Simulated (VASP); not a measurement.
Computed with PBE GGA, VASP's PBE PAW potentials (set 64) (plane waves; VASP).

A VASP calculation is set up with these files.

File QPOINTS:
```
k-points along high-symmetry lines
13
Line-mode
Cartesian
  0.000000   0.000000   0.000000 ! GAMMA
  0.000000   0.243110   0.000000 ! X

  0.000000   0.243110   0.000000 ! X
  0.060778   0.243110   0.060778 ! U

  0.182333   0.182333   0.000000 ! K
  0.000000   0.000000   0.000000 ! GAMMA

  0.000000   0.000000   0.000000 ! GAMMA
  0.121555   0.121555   0.121555 ! L

  0.121555   0.121555   0.121555 ! L
  0.121555   0.243110   0.000000 ! W

  0.121555   0.243110   0.000000 ! W
  0.000000   0.243110   0.000000 ! X
```

**INCAR**
```
# general
SYSTEM            =  Ag
PREC              =  Accurate
ENCUT             =  400
LREAL             =  .FALSE.
LASPH             =  .TRUE.   # aspherical one-centre terms

# electronic loop
EDIFF             =  1E-7   # SCF stop (eV)
NELM              =  100   # most electronic steps
ALGO              =  Normal
LMAXMIX           =  4   # l cut-off of mixed one-centre charges

# smearing
ISMEAR            =  1   # Methfessel-Paxton
SIGMA             =  0.1   # width (eV)

# functional
GGA               =  PE

# ions
IBRION            =  6   # finite differences
NSW               =  1   # most ionic steps
ISIF              =  2   # forces and stress, cell fixed
POTIM             =  0.015
NFREE             =  2

# output
LWAVE             =  .FALSE.
LCHARG            =  .FALSE.

# other
LPHON_DISPERSION  =  .TRUE.
```

**POSCAR**
```
Ag
1
    0.0000000000     8.2267160908     8.2267160908
    8.2267160908     0.0000000000     8.2267160908
    8.2267160908     8.2267160908     0.0000000000
Ag
64
Direct
  0.0000000000   0.0000000000   0.0000000000
  0.0000000000   0.0000000000   0.2500000000
  0.0000000000   0.0000000000   0.5000000000
  0.0000000000   0.0000000000   0.7500000000
  0.0000000000   0.2500000000   0.0000000000
  0.0000000000   0.2500000000   0.2500000000
  0.0000000000   0.2500000000   0.5000000000
  0.0000000000   0.2500000000   0.7500000000
  0.0000000000   0.5000000000   0.0000000000
  0.0000000000   0.5000000000   0.2500000000
  0.0000000000   0.5000000000   0.5000000000
  0.0000000000   0.5000000000   0.7500000000
  0.0000000000   0.7500000000   0.0000000000
  0.0000000000   0.7500000000   0.2500000000
  0.0000000000   0.7500000000   0.5000000000
  0.0000000000   0.7500000000   0.7500000000
  0.2500000000   0.0000000000   0.0000000000
  0.2500000000   0.0000000000   0.2500000000
  0.2500000000   0.0000000000   0.5000000000
  0.2500000000   0.0000000000   0.7500000000
  0.2500000000   0.2500000000   0.0000000000
  0.2500000000   0.2500000000   0.2500000000
  0.2500000000   0.2500000000   0.5000000000
  0.2500000000   0.2500000000   0.7500000000
  0.2500000000   0.5000000000   0.0000000000
  0.2500000000   0.5000000000   0.2500000000
  0.2500000000   0.5000000000   0.5000000000
  0.2500000000   0.5000000000   0.7500000000
  0.2500000000   0.7500000000   0.0000000000
  0.2500000000   0.7500000000   0.2500000000
  0.2500000000   0.7500000000   0.5000000000
  0.2500000000   0.7500000000   0.7500000000
  0.5000000000   0.0000000000   0.0000000000
  0.5000000000   0.0000000000   0.2500000000
  0.5000000000   0.0000000000   0.5000000000
  0.5000000000   0.0000000000   0.7500000000
  0.5000000000   0.2500000000   0.0000000000
  0.5000000000   0.2500000000   0.2500000000
  0.5000000000   0.2500000000   0.5000000000
  0.5000000000   0.2500000000   0.7500000000
  0.5000000000   0.5000000000   0.0000000000
  0.5000000000   0.5000000000   0.2500000000
  0.5000000000   0.5000000000   0.5000000000
  0.5000000000   0.5000000000   0.7500000000
  0.5000000000   0.7500000000   0.0000000000
  0.5000000000   0.7500000000   0.2500000000
  0.5000000000   0.7500000000   0.5000000000
  0.5000000000   0.7500000000   0.7500000000
  0.7500000000   0.0000000000   0.0000000000
  0.7500000000   0.0000000000   0.2500000000
  0.7500000000   0.0000000000   0.5000000000
  0.7500000000   0.0000000000   0.7500000000
  0.7500000000   0.2500000000   0.0000000000
  0.7500000000   0.2500000000   0.2500000000
  0.7500000000   0.2500000000   0.5000000000
  0.7500000000   0.2500000000   0.7500000000
  0.7500000000   0.5000000000   0.0000000000
  0.7500000000   0.5000000000   0.2500000000
  0.7500000000   0.5000000000   0.5000000000
  0.7500000000   0.5000000000   0.7500000000
  0.7500000000   0.7500000000   0.0000000000
  0.7500000000   0.7500000000   0.2500000000
  0.7500000000   0.7500000000   0.5000000000
  0.7500000000   0.7500000000   0.7500000000
```

KPOINTS:
```
Regular mesh
0
Gamma
3 3 3
```

POTCAR, in this order: Ag (PBE.64 set). Program: vasp_std.

What VASP printed:

### OSZICAR
```
       N       E                     dE             d eps       ncg     rms          rms(c)
DAV:   1     0.459885378486E+04    0.45989E+04   -0.30932E+05  3376   0.136E+03
DAV:   2    -0.148218489021E+02   -0.46137E+04   -0.43832E+04  3440   0.347E+02
DAV:   3    -0.187596282264E+03   -0.17277E+03   -0.16854E+03  3576   0.703E+01
DAV:   4    -0.189365936969E+03   -0.17697E+01   -0.17644E+01  3568   0.699E+00
DAV:   5    -0.189378714771E+03   -0.12778E-01   -0.12775E-01  3576   0.586E-01    0.397E+01
DAV:   6    -0.174038454719E+03    0.15340E+02   -0.54288E+01  3474   0.158E+01    0.262E+01
DAV:   7    -0.173592690411E+03    0.44576E+00   -0.75481E-01  3474   0.134E+00    0.145E+01
DAV:   8    -0.173426062590E+03    0.16663E+00   -0.40025E-02  3504   0.360E-01    0.537E-01
DAV:   9    -0.173426428477E+03   -0.36589E-03   -0.12563E-03  3576   0.644E-02    0.137E-01
DAV:  10    -0.173426894934E+03   -0.46646E-03   -0.33712E-04  3496   0.390E-02    0.159E-02
DAV:  11    -0.173426897800E+03   -0.28660E-05   -0.67271E-06  3568   0.527E-03    0.494E-03
DAV:  12    -0.173426895563E+03    0.22369E-05   -0.22027E-07  2496   0.889E-04    0.365E-03
DAV:  13    -0.173426896208E+03   -0.64533E-06   -0.23906E-08  1864   0.275E-04    0.317E-04
DAV:  14    -0.173426896221E+03   -0.13300E-07   -0.24353E-09  1808   0.870E-05
   1 F= -.17342690E+03 E0= -.17341451E+03  d E =-.371560E-01
 Found     1 degrees of freedom:
       N       E                     dE             d eps       ncg     rms          rms(c)
DAV:   1    -0.173425642633E+03    0.12536E-02   -0.15501E+00  5088   0.173E+00    0.532E-02
DAV:   2    -0.173426374113E+03   -0.73148E-03   -0.74773E-03  5306   0.180E-01    0.400E-02
DAV:   3    -0.173426352424E+03    0.21689E-04   -0.65173E-05  5320   0.142E-02    0.293E-02
DAV:   4    -0.173426335572E+03    0.16852E-04   -0.85116E-05  5226   0.135E-02    0.646E-03
DAV:   5    -0.173426334422E+03    0.11502E-05   -0.21793E-06  5256   0.419E-03    0.343E-03
DAV:   6    -0.173426334184E+03    0.23755E-06   -0.59484E-07  5218   0.127E-03    0.134E-03
DAV:   7    -0.173426334148E+03    0.35754E-07   -0.19043E-07  3728   0.667E-04
   2 F= -.17342633E+03 E0= -.17341395E+03  d E =-.371430E-01
       N       E                     dE             d eps       ncg     rms          rms(c)
DAV:   1    -0.173423900736E+03    0.24334E-02   -0.55220E+00  5076   0.307E+00    0.107E-01
DAV:   2    -0.173426482739E+03   -0.25820E-02   -0.26646E-02  5298   0.340E-01    0.787E-02
DAV:   3    -0.173426390622E+03    0.92117E-04   -0.25325E-04  5330   0.284E-02    0.536E-02
DAV:   4    -0.173426340243E+03    0.50379E-04   -0.28262E-04  5204   0.249E-02    0.124E-02
DAV:   5    -0.173426335020E+03    0.52227E-05   -0.99302E-06  5272   0.755E-03    0.620E-03
DAV:   6    -0.173426334178E+03    0.84277E-06   -0.26352E-06  5236   0.256E-03    0.192E-03
DAV:   7    -0.173426334150E+03    0.27954E-07   -0.34464E-07  5048   0.967E-04
   3 F= -.17342633E+03 E0= -.17341395E+03  d E =-.371430E-01
```

### OUTCAR
```
------------------------ aborting loop because EDIFF is reached ----------------------------------------
  FORCE on cell =-STRESS in cart. coord.  units (eV):
  Direction    XX          YY          ZZ          XY          YZ          ZX
  --------------------------------------------------------------------------------------
  Total       15.0214138     15.0208614     15.0208614      0.0000000     -0.0000000      0.0000000
  in kB       21.6128414     21.6120467     21.6120467      0.0000000     -0.0000000      0.0000000
  external PRESSURE =      21.6123116 kB  Pullay stress =       0.0000000 kB
  volume of cell :     1113.55
      direct lattice vectors                 reciprocal lattice vectors
     0.000000000  8.226716091  8.226716091    -0.060777593  0.060777593  0.060777593
     8.226716091  0.000000000  8.226716091     0.060777593 -0.060777593  0.060777593
     8.226716091  8.226716091  0.000000000     0.060777593  0.060777593 -0.060777593
 POSITION                                       TOTAL-FORCE (eV/Angst)
 -----------------------------------------------------------------------------------
     -0.01500      0.00000      0.00000         0.075267      0.000000      0.000000
      2.05668      2.05668      0.00000        -0.009779     -0.011005      0.000000
      4.11336      4.11336      0.00000         0.000359      0.000612      0.000000
      6.17004      6.17004      0.00000        -0.010234     -0.011636      0.000000
      2.05668      0.00000      2.05668        -0.009779      0.000000     -0.011005
      4.11336      2.05668      2.05668        -0.000475     -0.000274     -0.000274
      6.17004      4.11336      2.05668        -0.000172     -0.000277     -0.000177
      8.22672      6.17004      2.05668         0.002078      0.000028     -0.000028
      4.11336      0.00000      4.11336         0.000359      0.000000      0.000612
      6.17004      2.05668      4.11336        -0.000172     -0.000177     -0.000277
      8.22672      4.11336      4.11336         0.000507      0.000000      0.000000
     10.28340      6.17004      4.11336        -0.000173     -0.000175     -0.000273
      6.17004      0.00000      6.17004        -0.010234      0.000000     -0.011636
      8.22672      2.05668      6.17004         0.002078     -0.000028      0.000028
     10.28340      4.11336      6.17004        -0.000173     -0.000273     -0.000175
     12.34007      6.17004      6.17004        -0.000479     -0.000276     -0.000276
      0.00000      2.05668      2.05668         0.002078     -0.000028     -0.000028
      2.05668      4.11336      2.05668        -0.000173     -0.000273      0.000175
      4.11336      6.17004      2.05668        -0.000479     -0.000276      0.000276
      6.17004      8.22672      2.05668        -0.010234      0.000000      0.011636
      2.05668      2.05668      4.11336        -0.000173      0.000175     -0.000273
      4.11336      4.11336      4.11336        -0.000547      0.000000      0.000000
      6.17004      6.17004      4.11336        -0.000172      0.000177      0.000277
      8.22672      8.22672      4.11336         0.000400      0.000000     -0.000003
      4.11336      2.05668      6.17004        -0.000479      0.000276     -0.000276
      6.17004      4.11336      6.17004        -0.000172      0.000277      0.000177
      8.22672      6.17004      6.17004        -0.000030      0.000002      0.000002
     10.28340      8.22672      6.17004         0.000108      0.000000     -0.000135
      6.17004      2.05668      8.22672        -0.010234      0.011636      0.000000
      8.22672      4.11336      8.22672         0.000400     -0.000003      0.000000
     10.28340      6.17004      8.22672         0.000108     -0.000135      0.000000
     12.34007      8.22672      8.22672        -0.000556      0.000000      0.000000
      0.00000      4.11336      4.11336         0.000507      0.000000      0.000000
      2.05668      6.17004      4.11336        -0.000173     -0.000175      0.000273
      4.11336      8.22672      4.11336         0.000359      0.000000     -0.000612
      6.17004     10.28340      4.11336        -0.000172     -0.000177      0.000277
      2.05668      4.11336      6.17004        -0.000173      0.000273     -0.000175
      4.11336      6.17004      6.17004        -0.000475      0.000274      0.000274
      6.17004      8.22672      6.17004         0.000113      0.000000      0.000134
      8.22672     10.28340      6.17004        -0.000030     -0.000002      0.000002
      4.11336      4.11336      8.22672         0.000359     -0.000612      0.000000
      6.17004      6.17004      8.22672         0.000113      0.000134      0.000000
      8.22672      8.22672      8.22672         0.000433      0.000000      0.000000
     10.28340     10.28340      8.22672         0.000108      0.000135      0.000000
      6.17004      4.11336     10.28340        -0.000172      0.000277     -0.000177
      8.22672      6.17004     10.28340        -0.000030      0.000002     -0.000002
     10.28340      8.22672     10.28340         0.000108      0.000000      0.000135
     12.34007     10.28340     10.28340        -0.000479      0.000276      0.000276
      0.00000      6.17004      6.17004         0.002078      0.000028      0.000028
      2.05668      8.22672      6.17004        -0.009779      0.000000      0.011005
      4.11336     10.28340      6.17004        -0.000475     -0.000274      0.000274
      6.17004     12.34007      6.17004        -0.000172     -0.000277      0.000177
      2.05668      6.17004      8.22672        -0.009779      0.011005      0.000000
      4.11336      8.22672      8.22672        -0.000547      0.000000      0.000000
      6.17004     10.28340      8.22672         0.000113     -0.000134      0.000000
      8.22672     12.34007      8.22672         0.000400      0.000003      0.000000
      4.11336      6.17004     10.28340        -0.000475      0.000274     -0.000274
      6.17004      8.22672     10.28340         0.000113      0.000000     -0.000134
      8.22672     10.28340     10.28340        -0.000030     -0.000002     -0.000002
     10.28340     12.34007     10.28340        -0.000173      0.000273      0.000175
      6.17004      6.17004     12.34007        -0.000172      0.000177     -0.000277
      8.22672      8.22672     12.34007         0.000400      0.000000      0.000003
     10.28340     10.28340     12.34007        -0.000173      0.000175      0.000273
     12.34007     12.34007     12.34007        -0.000547      0.000000      0.000000
 -----------------------------------------------------------------------------------
    total drift:                                0.000171     -0.000000     -0.000000
  FREE ENERGIE OF THE ION-ELECTRON SYSTEM (eV)
  ---------------------------------------------------
  free  energy   TOTEN  =      -173.4263341496 eV

  energy  without entropy=     -173.3891911390  energy(sigma->0) =     -173.41395315
```
(Selected blocks of OUTCAR.)

The cell is a supercell, built from Ag (fcc).
